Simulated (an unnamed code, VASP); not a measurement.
# AlGaAs2 (GaAs/AlAs (001) superlattice, 10 and 10 atomic planes, on GaAs) in two plane-wave programs

One calculation is typed for both programs; each brings its own data sets. How far apart do they land? Of the first pair: The structure shown is the start of the unnamed-code relaxation below; VASP solves that cell, so the two are compared at the walk's first step.

Method: plane waves, with VASP 6.6.1 beside it; PBE, in the unnamed code.

**1. The structure**

The cell holds 80 atoms: 20 Ga, 40 As and 20 Al. Cell: a = 8.118 Å, b = 8.118 Å, c = 28.700 Å, α = 90.0°, β = 90.0°, γ = 90.0°. It derives from GaAs. Diamond or zinc-blende (001) planes, four atoms a plane, in-plane lattice constant that of GaAs (5.74 A); 10 planes of GaAs and 10 of AlAs, plane spacings from the elastic response (2 C12/C11 taken as 0.9); (so at first; earlier steps may have moved the atoms), displaced by a Gaussian of 0.015 A. Lattice constants are starting values near those of PBE. The structure's axis is c.

**2. The unnamed code: relaxation, PBE**

The unnamed code runs on its default PAW (the set named soft_2) files.

The two programs are compared at the cell with which this relaxation starts, whose forces are those of its first step.

The input, input.yaml:

```yaml
crystal:
  lattice:
    - [8.11759, 0.0, 0.0]
    - [0.0, 8.11759, 0.0]
    - [0.0, 0.0, 28.7]
  atoms:
    - { symbol: Ga, position: [0.00246, 0.00132, 0.99919] }
    - { symbol: As, position: [0.24998, 0.00115, 0.04979] }
    - { symbol: Ga, position: [0.25049, 0.2502, 0.10033] }
    - { symbol: As, position: [0.49968, 0.2508, 0.15113] }
    - { symbol: Ga, position: [0.24822, 0.7519, 0.10045] }
    - { symbol: As, position: [0.50082, 0.7479, 0.15057] }
    - { symbol: Ga, position: [0.50274, 0.998, 0.99897] }
    - { symbol: As, position: [0.74678, 0.00049, 0.05141] }
    - { symbol: Ga, position: [0.00208, 0.00309, 0.20071] }
    - { symbol: As, position: [0.25258, 0.9995, 0.25115] }
    - { symbol: Ga, position: [0.24951, 0.24898, 0.30106] }
    - { symbol: As, position: [0.49912, 0.25242, 0.35126] }
    - { symbol: Ga, position: [0.25074, 0.74938, 0.30165] }
    - { symbol: As, position: [0.49865, 0.75122, 0.35098] }
    - { symbol: Ga, position: [0.49826, 0.9991, 0.20024] }
    - { symbol: As, position: [0.74961, 0.99937, 0.25099] }
    - { symbol: Ga, position: [0.00104, 0.99973, 0.40131] }
    - { symbol: As, position: [0.25053, 0.999, 0.45186] }
    - { symbol: Al, position: [0.25156, 0.25038, 0.50274] }
    - { symbol: As, position: [0.5017, 0.24979, 0.55113] }
    - { symbol: Al, position: [0.24957, 0.74907, 0.50208] }
    - { symbol: As, position: [0.49871, 0.74985, 0.55105] }
    - { symbol: Ga, position: [0.50193, 0.99738, 0.40113] }
    - { symbol: As, position: [0.74977, 0.00059, 0.45173] }
    - { symbol: Al, position: [0.9996, 0.00183, 0.60132] }
    - { symbol: As, position: [0.25456, 0.99721, 0.65132] }
    - { symbol: Al, position: [0.24807, 0.24853, 0.70187] }
    - { symbol: As, position: [0.50322, 0.24657, 0.75055] }
    - { symbol: Al, position: [0.24988, 0.74606, 0.7008] }
    - { symbol: As, position: [0.50073, 0.7504, 0.74962] }
    - { symbol: Al, position: [0.50205, 0.00045, 0.60113] }
    - { symbol: As, position: [0.74861, 0.00132, 0.65147] }
    - { symbol: Al, position: [0.99911, 0.00017, 0.80093] }
    - { symbol: As, position: [0.24639, 0.00022, 0.84933] }
    - { symbol: Al, position: [0.24829, 0.25087, 0.90009] }
    - { symbol: As, position: [0.49926, 0.24945, 0.95044] }
    - { symbol: Al, position: [0.25131, 0.74855, 0.90032] }
    - { symbol: As, position: [0.49913, 0.75444, 0.94961] }
    - { symbol: Al, position: [0.49942, 0.99936, 0.80027] }
    - { symbol: As, position: [0.75026, 0.0005, 0.84949] }
    - { symbol: Ga, position: [0.49894, 0.49756, 0.00065] }
    - { symbol: As, position: [0.75456, 0.50256, 0.05035] }
    - { symbol: Ga, position: [0.75189, 0.75031, 0.1012] }
    - { symbol: As, position: [0.00123, 0.74958, 0.14991] }
    - { symbol: Ga, position: [0.74882, 0.25058, 0.09969] }
    - { symbol: As, position: [0.99959, 0.25248, 0.15051] }
    - { symbol: Ga, position: [0.00367, 0.50267, 0.99985] }
    - { symbol: As, position: [0.24749, 0.49991, 0.04991] }
    - { symbol: Ga, position: [0.5007, 0.50298, 0.20008] }
    - { symbol: As, position: [0.74928, 0.50061, 0.25142] }
    - { symbol: Ga, position: [0.75094, 0.75077, 0.3017] }
    - { symbol: As, position: [0.00091, 0.74956, 0.35119] }
    - { symbol: Ga, position: [0.74869, 0.25101, 0.30149] }
    - { symbol: As, position: [0.99449, 0.25225, 0.35113] }
    - { symbol: Ga, position: [0.00085, 0.50122, 0.19946] }
    - { symbol: As, position: [0.24779, 0.49938, 0.25041] }
    - { symbol: Ga, position: [0.50051, 0.49905, 0.40043] }
    - { symbol: As, position: [0.75113, 0.50203, 0.45178] }
    - { symbol: Al, position: [0.74868, 0.74952, 0.50178] }
    - { symbol: As, position: [0.00111, 0.75186, 0.55117] }
    - { symbol: Al, position: [0.74737, 0.24875, 0.50177] }
    - { symbol: As, position: [0.00137, 0.25411, 0.55139] }
    - { symbol: Ga, position: [0.00045, 0.49967, 0.40111] }
    - { symbol: As, position: [0.25144, 0.50065, 0.45138] }
    - { symbol: Al, position: [0.498, 0.49977, 0.60095] }
    - { symbol: As, position: [0.75232, 0.50175, 0.65046] }
    - { symbol: Al, position: [0.75216, 0.74894, 0.7009] }
    - { symbol: As, position: [0.00222, 0.74811, 0.75075] }
    - { symbol: Al, position: [0.74791, 0.24641, 0.70134] }
    - { symbol: As, position: [5.0e-05, 0.24848, 0.74983] }
    - { symbol: Al, position: [0.99926, 0.50248, 0.60137] }
    - { symbol: As, position: [0.24931, 0.49876, 0.65105] }
    - { symbol: Al, position: [0.49714, 0.50248, 0.80076] }
    - { symbol: As, position: [0.75221, 0.49896, 0.85078] }
    - { symbol: Al, position: [0.75127, 0.74717, 0.90024] }
    - { symbol: As, position: [0.00058, 0.74894, 0.94981] }
    - { symbol: Al, position: [0.75081, 0.24993, 0.89964] }
    - { symbol: As, position: [0.00109, 0.25042, 0.95013] }
    - { symbol: Al, position: [0.00018, 0.50083, 0.80035] }
    - { symbol: As, position: [0.24841, 0.49863, 0.85091] }
kpoints:
  mp_grid: { grid: [2, 2, 1] }
hamiltonian:
  xc: pbe
scf:
  occupations: { method: fermi_dirac, width: 0.025 }
output:
  forces: true
relax:
  f_tol: 0.04
  max_steps: 150
  cell: { fix: [a, b, alpha, beta, gamma] }
```

The run is started by

```sh
> dft run input.yaml --threads 6 --pin off --max-ram 102400MiB --backend cuda --events-out ev --progress --plain --runs-dir out
```

Numbers of over 12 decimals in the logs are rounded to 6 here.

The log of the run:

```text
Engine: dft, x86_64-unknown-linux-gnu
Pseudopotentials: kind: paw
Pseudopotential: Ga, paw, valence charge 13, recommended cutoff 420 eV (normal), Ga.paw
Pseudopotential: As, paw, valence charge 15, recommended cutoff 420 eV (normal), As.paw
Pseudopotential: Al, paw, valence charge 3, recommended cutoff 420 eV (normal), Al.paw
Functional definition: PBE
  parameter kappa = 0.804
  parameter beta = 0.066725
  exchange = pbe_x(kappa = kappa, mu = beta*pi^2/3)
  correlation = pbe_c(beta = beta)
device memory: the entry about to start is reckoned to put 22.9 GiB on a device that reports 78.6 GiB free
GPU FFT provider: cuFFT
GPU libraries: cuBLAS 13.8.2, cuFFT 12.4.0, cuSOLVER 12.3.4
Crystal: 80 atoms, lattice volume = 1891.194 Å³
Basis set: ecut = 420 eV, 37015 PW (Γ), exchange–correlation on 120×120×384 points (8 copies of the dense FFT grid, shifted against one another)
Bands: 552, of which v1, the nominal top of the filled ones, is band 460 counted from 1 (459 counted from 0)
Symmetry: 1 space group operations
Space group: P1 (ITA 1), of the structure as read, at distance tolerance 1.2e-4 Å
k-points: 4
Non-local potential: Ga, projectors of the file, l = 0: 2, l = 1: 2, l = 2: 3, l = 3: 1
Non-local potential: As, projectors of the file, l = 0: 2, l = 1: 2, l = 2: 3, l = 3: 1
Non-local potential: Al, projectors of the file, l = 0: 2, l = 1: 2, l = 2: 1
PAW form: soft (Blöchl's): semilocal exchange-correlation on the pseudo side does not see the compensation charge
PAW one-centre angular grid: Ga, 590 points (default); XC on 64 Gauss nodes
PAW one-centre angular grid: As, 590 points (default); XC on 64 Gauss nodes
PAW one-centre angular grid: Al, 110 points (default); XC on 64 Gauss nodes
Initial density: superposition of atomic densities (neutral atoms: chi_scale 0, normalization atom), corrected by the library's trained network
Initial wavefunctions: pseudopotential atomic-orbital guess
GPU buffer pool allocated for 691200 grid points (all kernels)
GPU transforms: local potential and band sums: pruned to the plane-wave sphere, on 60×60×192
Functional: x = pbe(κ = 0.804, μ = 0.219515), c = pbe(β = 0.066725)
SCF iter   1: F=—  HF=-280687.396469 eV  |F-HF|=—  |Δ(HF+E_count)|=         —  Δρ=1.57e-3  dr2=1.04e-1  ethr=1.77e-3  ⟨swp⟩=6.0  Hψ=8226  notcnv=0  defer=30
preconditioner: auto → Resta (q_TF=auto, 2.420 Å⁻¹)  ε∞=3.6  [insulator: Δε(μ)=0.713 eV  Ē_g=12.192 eV  σ=0.025 eV  W_gap=1.00  n_scr=434 (ndim 8)  ℏωp=19.5 eV  f_vac=0.047  D(μ)=0.00/eV (n_scr^D=0)  ε∞_Penn≈3.6]
SCF iter   2: F=—  HF=-280687.360964 eV  |F-HF|=—  |Δ(HF+E_count)|=   3.55e-2  Δρ=8.48e-4  dr2=2.76e-2  ethr=1.13e-5  ⟨swp⟩=2.0  Hψ=3412  notcnv=0  defer=210
SCF iter   3: F=—  HF=-280687.360177 eV  |F-HF|=—  |Δ(HF+E_count)|=   7.87e-4  Δρ=4.42e-4  dr2=9.92e-3  ethr=3.00e-6  ⟨swp⟩=2.0  Hψ=2926  notcnv=0  defer=210
SCF iter   4: F=—  HF=-280687.358286 eV  |F-HF|=—  |Δ(HF+E_count)|=   1.89e-3  Δρ=1.49e-4  dr2=7.50e-4  ethr=1.08e-6  ⟨swp⟩=2.0  Hψ=2230  notcnv=0  defer=210
SCF iter   5: F=—  HF=-280687.358580 eV  |F-HF|=—  |Δ(HF+E_count)|=   2.94e-4  Δρ=9.12e-5  dr2=4.59e-4  ethr=8.15e-8  ⟨swp⟩=2.0  Hψ=2903  notcnv=0  defer=210
SCF iter   6: F=—  HF=-280687.358509 eV  |F-HF|=—  |Δ(HF+E_count)|=   7.01e-5  Δρ=2.95e-5  dr2=2.19e-5  ethr=4.99e-8  ⟨swp⟩=2.0  Hψ=2903  notcnv=0  defer=210
SCF iter   7: F=—  HF=-280687.362742 eV  |F-HF|=—  |Δ(HF+E_count)|=   4.23e-3  Δρ=9.63e-6  dr2=1.22e-5  ethr=2.39e-9  ⟨swp⟩=2.0  Hψ=4048  notcnv=0  defer=345
SCF iter   8: F=—  HF=-280687.362742 eV  |F-HF|=—  |Δ(HF+E_count)|=   6.50e-7  Δρ=5.26e-6  dr2=1.91e-6  ethr=1.32e-9  ⟨swp⟩=2.0  Hψ=3407  notcnv=0  defer=345
SCF iter   9: F=—  HF=-280687.362743 eV  |F-HF|=—  |Δ(HF+E_count)|=   8.80e-7  Δρ=2.55e-6  dr2=4.48e-7  ethr=2.08e-10  ⟨swp⟩=2.0  Hψ=2501  notcnv=0  defer=345
SCF iter  10: F=-280687.362743 eV  HF=-280687.362743 eV  |F-HF|=1.80e-8  |Δ(HF+E_count)|=   5.94e-8  Δρ=7.38e-7  dr2=1.47e-8  ethr=1.09e-11  ⟨swp⟩=3.0  Hψ=6434  notcnv=0
SCF 1 converged in 10 iterations: F = -280687.362743 eV  dr2 = 1.47e-8
  greatest PAW one-centre occupation: 0.999 electrons in one spin orbital (limit 2), on the As atom at site 7 (counted from 0), in its partial waves of l = 2
relax step   1: F+E_penalty+E_count = -280687.36274344 eV  Δ(F+E_penalty+E_count) = +0.000e0 eV  max|allowed force component| = 5.732e-1 eV/Å  Δτ_max = 0.0000 Å  P = +0.017 GPa  Ω = 1891.194 Å³  fix = [a, b, alpha, beta, gamma]  reactions: a +0.387, b +0.305 GPa; alpha -0.066, beta +0.026, gamma -0.002 GPa/rad  (10 SCF iters, dr2 threshold 1.00e-7 eV, accepted)
device memory: the entry about to start is reckoned to put 21.7 GiB (of the 22.9 GiB reckoned in all, the device holds 1.2 GiB already) on a device that reports 77.3 GiB free
GPU FFT provider: cuFFT
GPU libraries: cuBLAS 13.8.2, cuFFT 12.4.0, cuSOLVER 12.3.4
Crystal: 80 atoms, lattice volume = 1874.302 Å³
[...]
--- Relaxed structure (3 steps of the walk, 3 accepted, 1 SCFs on fresh bases) ---
  F+E_penalty+E_count = -280687.65005719 eV   max|allowed force component| = 1.253e-2 eV/Å   (the final SCF, on the basis selected at the relaxed cell)
  cell:  # Å, volume = 1878.6022 Å³
    - [8.11759, 0.0, 0]
    - [0.0, 8.11759, 0]
    - [0, 0, 28.508909]
  atoms:
    - { symbol: Ga, position: [0.000496629, 0.000288109, 1.000404] }
    - { symbol: As, position: [0.250541, 0.000128913, 0.050424] }
    - { symbol: Ga, position: [0.250180, 0.249941, 0.100627] }
    - { symbol: As, position: [0.500123, 0.250225, 0.150691] }
    - { symbol: Ga, position: [0.249906, 0.750227, 0.100564] }
    - { symbol: As, position: [0.499957, 0.750296, 0.150648] }
    - { symbol: Ga, position: [0.500583, 0.999882, 1.000276] }
    - { symbol: As, position: [0.750363, -9.836421593079647e-5, 0.050440] }
    - { symbol: Ga, position: [8.49952160912259e-5, 0.000390519, 0.200860] }
    - { symbol: As, position: [0.250188, 0.999969, 0.250863] }
    - { symbol: Ga, position: [0.250216, 0.250013, 0.300895] }
    - { symbol: As, position: [0.499969, 0.250042, 0.351075] }
    - { symbol: Ga, position: [0.250006, 0.750043, 0.301014] }
    - { symbol: As, position: [0.500169, 0.749967, 0.351016] }
    - { symbol: Ga, position: [0.500181, 1.000198, 0.200738] }
    - { symbol: As, position: [0.750014, 1.000236, 0.250900] }
    - { symbol: Ga, position: [0.000175251, 1.000145, 0.401123] }
    - { symbol: As, position: [0.250142, 1.000226, 0.451520] }
    - { symbol: Al, position: [0.250302, 0.250224, 0.501180] }
    - { symbol: As, position: [0.500339, 0.250138, 0.551056] }
    - { symbol: Al, position: [0.250019, 0.750148, 0.501131] }
    - { symbol: As, position: [0.500084, 0.750275, 0.551026] }
    - { symbol: Ga, position: [0.500210, 0.999897, 0.401124] }
    - { symbol: As, position: [0.750175, 3.089288975909369e-5, 0.451500] }
    - { symbol: Al, position: [1.000249, 0.000254297, 0.600900] }
    - { symbol: As, position: [0.250283, 0.999924, 0.650859] }
    - { symbol: Al, position: [0.250059, 0.249918, 0.700779] }
    - { symbol: As, position: [0.500170, 0.250278, 0.750668] }
    - { symbol: Al, position: [0.250055, 0.749817, 0.700747] }
    - { symbol: As, position: [0.500135, 0.750138, 0.750625] }
    - { symbol: Al, position: [0.500321, 0.00019742, 0.600962] }
    - { symbol: As, position: [0.750295, -6.70120022132704e-5, 0.650875] }
    - { symbol: Al, position: [0.999998, 0.00023986, 0.800625] }
    - { symbol: As, position: [0.250105, 5.5510321092342936e-5, 0.850454] }
    - { symbol: Al, position: [0.249929, 0.250005, 0.900397] }
    - { symbol: As, position: [0.499959, 0.250140, 0.950013] }
    - { symbol: Al, position: [0.250019, 0.750032, 0.900344] }
    - { symbol: As, position: [0.499964, 0.749900, 0.949979] }
    - { symbol: Al, position: [0.500031, 1.000186, 0.800533] }
    - { symbol: As, position: [0.749906, -7.832024091844506e-5, 0.850488] }
    - { symbol: Ga, position: [0.500077, 0.500089, 0.000426708] }
    - { symbol: As, position: [0.750164, 0.500154, 0.050443] }
    - { symbol: Ga, position: [0.749984, 0.750049, 0.100599] }
    - { symbol: As, position: [-4.917812008491275e-5, 0.750341, 0.150676] }
    - { symbol: Ga, position: [0.749794, 0.249997, 0.100450] }
    - { symbol: As, position: [0.999869, 0.249933, 0.150584] }
    - { symbol: Ga, position: [0.000266908, 0.500234, 1.000373] }
    - { symbol: As, position: [0.250030, 0.500011, 0.050512] }
    - { symbol: Ga, position: [0.500341, 0.500406, 0.200747] }
[...]
- { symbol: Ga, position: [0.750290, 0.750128, 0.300904] }
[...]
- { symbol: Ga, position: [0.750033, 0.250165, 0.301022] }
[...]
- { symbol: Ga, position: [0.00024259, 0.500053, 0.200655] }
[...]
- { symbol: Ga, position: [0.500268, 0.500001, 0.401114] }
[...]
- { symbol: Al, position: [0.750106, 0.749990, 0.501135] }
[...]
- { symbol: Al, position: [0.750131, 0.250014, 0.501122] }
[...]
- { symbol: Ga, position: [0.000291181, 0.499886, 0.401150] }
[...]
- { symbol: Al, position: [0.500152, 0.500229, 0.600899] }
    - { symbol: As, position: [0.750113, 0.499990, 0.650858] }
    - { symbol: Al, position: [0.750233, 0.749886, 0.700773] }
    - { symbol: As, position: [0.00013295, 0.750289, 0.750667] }
    - { symbol: Al, position: [0.750089, 0.249921, 0.700745] }
    - { symbol: As, position: [4.8792403026909856e-5, 0.250158, 0.750663] }
    - { symbol: Al, position: [1.000171, 0.500174, 0.600967] }
    - { symbol: As, position: [0.250264, 0.499897, 0.650857] }
    - { symbol: Al, position: [0.500049, 0.500297, 0.800628] }
    - { symbol: As, position: [0.750216, 0.500028, 0.850467] }
    - { symbol: Al, position: [0.750112, 0.749967, 0.900427] }
    - { symbol: As, position: [0.000156095, 0.750250, 0.950026] }
    - { symbol: Al, position: [0.749999, 0.250012, 0.900366] }
    - { symbol: As, position: [-3.427679012905037e-5, 0.250200, 0.950018] }
    - { symbol: Al, position: [0.000176819, 0.500302, 0.800522] }
    - { symbol: As, position: [0.250037, 0.499944, 0.850491] }
```

It took 11 s on 1 × NVIDIA H100 80GB HBM3 with 6 threads of AMD EPYC 7R13 (Zen 3), shared host; peak memory 1.6 GiB.

[end of part 1 of 2]

[Lines on the potential files, build, host, timing and source positions are cut from VASP's logs without a mark.]

[Logs are printed without paths, hosts, clocks, repeated set-up lines and the standing remarks that a program may print on its own settings, such as how far it seeks lower states.]

[Hosts, paths, dates, database ids (printed as entryN), source tags and the programs' standing remarks are cut or masked in the printed files.]

[VASP runs that did not converge can be left out without a line of their own.]
